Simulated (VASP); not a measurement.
All values below come from PBE GGA, VASP's PBE PAW potentials (set 64) (plane waves; VASP).

Input for VASP

File KPOINTS:
```
Automatic mesh
0
Gamma
17 17 17
0 0 0
```

### POSCAR
```
PbS
1
    0.0000000000     3.0019069061     3.0019069061
    3.0019069061     0.0000000000     3.0019069061
    3.0019069061     3.0019069061     0.0000000000
Pb S
1 1
Direct
  0.0000000000   0.0000000000   0.0000000000
  0.5000000000   0.5000000000   0.5000000000
```

### INCAR
```
ALGO = Normal
CSHIFT = 0.1
EDIFF = 1E-7
ENCUT = 400
GGA = PE
ISMEAR = 0
LASPH = .TRUE.
LCHARG = .FALSE.
LMAXMIX = 4
LOPTICS = .TRUE.
LREAL = .FALSE.
LWAVE = .FALSE.
NBANDS = 42
NEDOS = 1001
NELM = 100
PREC = Accurate
SIGMA = 0.01
SYSTEM = PbS
```

POTCAR, in this order: Pb_d S (PBE.64 set). Program: vasp_std.

The resulting files:

OSZICAR:
```
       N       E                     dE             d eps       ncg     rms          rms(c)
DAV:   1     0.171909607610E+03    0.17191E+03   -0.61171E+03 14854   0.407E+02
DAV:   2     0.905525507055E+01   -0.16285E+03   -0.14639E+03 14978   0.162E+02
DAV:   3    -0.881337339295E+01   -0.17869E+02   -0.17548E+02 16740   0.501E+01
DAV:   4    -0.927654205914E+01   -0.46317E+00   -0.46260E+00 16900   0.797E+00
DAV:   5    -0.928493982709E+01   -0.83978E-02   -0.83964E-02 17472   0.112E+00    0.436E+00
DAV:   6    -0.876798817322E+01    0.51695E+00   -0.88726E-01 22710   0.324E+00    0.320E+00
DAV:   7    -0.876594765972E+01    0.20405E-02   -0.75626E-02 17312   0.695E-01    0.175E+00
DAV:   8    -0.876891981754E+01   -0.29722E-02   -0.79953E-03 15880   0.394E-01    0.146E-01
DAV:   9    -0.876907808628E+01   -0.15827E-03   -0.87317E-04 20798   0.102E-01    0.908E-02
DAV:  10    -0.876925357600E+01   -0.17549E-03   -0.29702E-04 15212   0.475E-02    0.284E-02
DAV:  11    -0.876925502249E+01   -0.14465E-05   -0.16617E-05 17496   0.142E-02    0.153E-02
DAV:  12    -0.876925550756E+01   -0.48507E-06   -0.11101E-06 15742   0.392E-03    0.162E-03
DAV:  13    -0.876925548378E+01    0.23777E-07   -0.78422E-08 17262   0.845E-04
   1 F= -.87692555E+01 E0= -.87692555E+01  d E =-.375648E-28
 imaginary and real dielectric function
```

**OUTCAR**
```
------------------------ aborting loop because EDIFF is reached ----------------------------------------
  FORCE on cell =-STRESS in cart. coord.  units (eV):
  Direction    XX          YY          ZZ          XY          YZ          ZX
  --------------------------------------------------------------------------------------
  Total        0.0234940      0.0234940      0.0234940      0.0000000      0.0000000     -0.0000000
  in kB        0.6957380      0.6957380      0.6957380      0.0000000      0.0000000     -0.0000000
  external PRESSURE =       0.6957380 kB  Pullay stress =       0.0000000 kB
  volume of cell :       54.10
      direct lattice vectors                 reciprocal lattice vectors
     0.000000000  3.001906906  3.001906906    -0.166560795  0.166560795  0.166560795
     3.001906906  0.000000000  3.001906906     0.166560795 -0.166560795  0.166560795
     3.001906906  3.001906906  0.000000000     0.166560795  0.166560795 -0.166560795
  FREE ENERGIE OF THE ION-ELECTRON SYSTEM (eV)
  ---------------------------------------------------
  free  energy   TOTEN  =        -8.7692554838 eV

  energy  without entropy=       -8.7692554838  energy(sigma->0) =       -8.76925548

 plasma frequency squared (from intraband transitions) (eV^2)
  --------------------------------------------------------------------------------------
       0.000       0.000       0.000
       0.000       0.000       0.000
       0.000      -0.000       0.000

 plasma frequency squared (from interband transitions, int dw w eps(2)(w)) (eV^2)
  --------------------------------------------------------------------------------------
     421.261       0.000      -0.000      -0.000       0.000      -0.000
      -0.000       0.000     421.261       0.000      -0.000      -0.000
       0.000       0.000      -0.000       0.000     421.261       0.000
```
(Selected blocks of OUTCAR.)

The dielectric response may not be converged in the k-mesh: an odd Γ-centred mesh misses the L point, where PbS has its smallest gap. Spin–orbit coupling is left out.

The compound is PbS in the rock salt structure. It was relaxed first.
